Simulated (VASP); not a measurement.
Level of theory: r2SCAN meta-GGA with spin-orbit coupling, VASP's PBE PAW potentials (set 64) (plane waves; VASP 6.6.1).

VASP ran on this input.

File POSCAR:
```
Te
5.2550480
  0.4330126949   0.2500000192   0.3433310523
 -0.4330126949   0.2500000192   0.3433310523
  0.0000000000  -0.5000000385   0.3433310523
Te
1
Direct
  0.5000000000   0.5000000000   0.5000000000
```

KPOINTS_OPT:
```
k-points along high-symmetry lines
10
Line-mode
Reciprocal
  0.000000   0.000000   0.000000 ! GAMMA
  0.500000   0.000000   0.000000 ! L

  0.500000   0.000000   0.000000 ! L
  0.500000  -0.500000   0.500000 ! T

  0.500000  -0.500000   0.500000 ! T
  0.435542  -0.564458   0.435542 ! P_0

  0.435542   0.435542   0.435542 ! P_2
  0.000000   0.000000   0.000000 ! GAMMA

  0.000000   0.000000   0.000000 ! GAMMA
  0.500000  -0.500000   0.000000 ! F
```

**INCAR**
```
SYSTEM=Te
PREC=Accurate; ENCUT=400; LREAL=.FALSE.
LASPH=.TRUE.
EDIFF=1E-6; NELM=100; ALGO=Normal
LMAXMIX=4; LMIXTAU=.TRUE.
ISMEAR=0; SIGMA=0.05
METAGGA=R2SCAN; GGA_COMPAT=.FALSE.
MAGMOM=0 0 0
LSORBIT=.TRUE.
LWAVE=.FALSE.; LCHARG=.FALSE.
```

KPOINTS:
```
Automatic mesh
0
Gamma
10 10 10
0 0 0
```

POTCAR, in this order: Te (PBE.64 set). Program: vasp_ncl.

Output

OSZICAR:
```
       N       E                     dE             d eps       ncg     rms          rms(c)
DAV:   1    -0.327103107789E+01   -0.32710E+01   -0.19703E+03  3248   0.574E+02
DAV:   2    -0.253353034231E+02   -0.22064E+02   -0.20347E+02  4532   0.105E+02
DAV:   3    -0.264871898472E+02   -0.11519E+01   -0.11448E+01  4082   0.252E+01
DAV:   4    -0.265012204611E+02   -0.14031E-01   -0.14030E-01  3818   0.343E+00
DAV:   5    -0.265014945023E+02   -0.27404E-03   -0.27404E-03  4028   0.468E-01    0.616E+00
DAV:   6    -0.253911344177E+02    0.11104E+01   -0.11675E-01  3518   0.347E+00    0.423E+00
DAV:   7    -0.254177528456E+02   -0.26618E-01   -0.62640E-02  3302   0.260E+00    0.164E+00
DAV:   8    -0.254456456500E+02   -0.27893E-01   -0.36295E-02  3590   0.182E+00    0.393E-01
DAV:   9    -0.254580293945E+02   -0.12384E-01   -0.63023E-03  3350   0.879E-01    0.190E-01
DAV:  10    -0.254579849033E+02    0.44491E-04   -0.89792E-05  4032   0.797E-02    0.192E-01
DAV:  11    -0.254581460172E+02   -0.16111E-03   -0.24403E-05  3434   0.609E-02    0.215E-01
DAV:  12    -0.254579308731E+02    0.21514E-03   -0.77125E-05  3362   0.904E-02    0.229E-01
DAV:  13    -0.254579650622E+02   -0.34189E-04   -0.39526E-04  3380   0.188E-01    0.707E-01
DAV:  14    -0.254582941541E+02   -0.32909E-03   -0.24191E-04  3278   0.146E-01    0.322E-01
DAV:  15    -0.254583369838E+02   -0.42830E-04   -0.47802E-05  3506   0.675E-02    0.131E-01
DAV:  16    -0.254583396217E+02   -0.26379E-05   -0.47206E-06  3602   0.222E-02    0.924E-02
DAV:  17    -0.254583438400E+02   -0.42183E-05   -0.50840E-06  3440   0.226E-02    0.281E-02
DAV:  18    -0.254583442813E+02   -0.44129E-06   -0.77498E-07  2782   0.847E-03
   1 F= -.25458344E+02 E0= -.25458015E+02  d E =-.658838E-03  mag=    -0.0000     0.0000    -0.0000
       N       E                     dE             ncg
```

File OUTCAR:
```
------------------------ aborting loop because EDIFF is reached ----------------------------------------
  FORCE on cell =-STRESS in cart. coord.  units (eV):
  Direction    XX          YY          ZZ          XY          YZ          ZX
  --------------------------------------------------------------------------------------
  Total        0.0617270      0.0617270      0.0786940      0.0000000     -0.0000000      0.0000000
  in kB        3.0559829      3.0559835      3.8959832      0.0000000     -0.0000000      0.0000000
  external PRESSURE =       3.3359832 kB  Pullay stress =       0.0000000 kB
  volume of cell :       32.36
      direct lattice vectors                 reciprocal lattice vectors
     2.275502497  1.313762101  1.804221160     0.219731686  0.126862136  0.184751926
    -2.275502497  1.313762101  1.804221160    -0.219731686  0.126862136  0.184751926
     0.000000000 -2.627524202  1.804221160     0.000000000 -0.253724273  0.184751926
 POSITION                                       TOTAL-FORCE (eV/Angst)
 -----------------------------------------------------------------------------------
      0.00000     -0.00000      2.70633         0.000000     -0.000000     -0.000000
 -----------------------------------------------------------------------------------
    total drift:                                0.000000      0.000000     -0.000000
  FREE ENERGIE OF THE ION-ELECTRON SYSTEM (eV)
  ---------------------------------------------------
  free  energy   TOTEN  =       -25.4583442813 eV

  energy  without entropy=      -25.4576854434  energy(sigma->0) =      -25.45801486

 Ion:    1  E_soc:     -0.2379468
```
(Selected blocks of OUTCAR.)

The structure comes from a computed database's Te entry (R-3m); how it stands against other phases isn't given here. It was relaxed first.
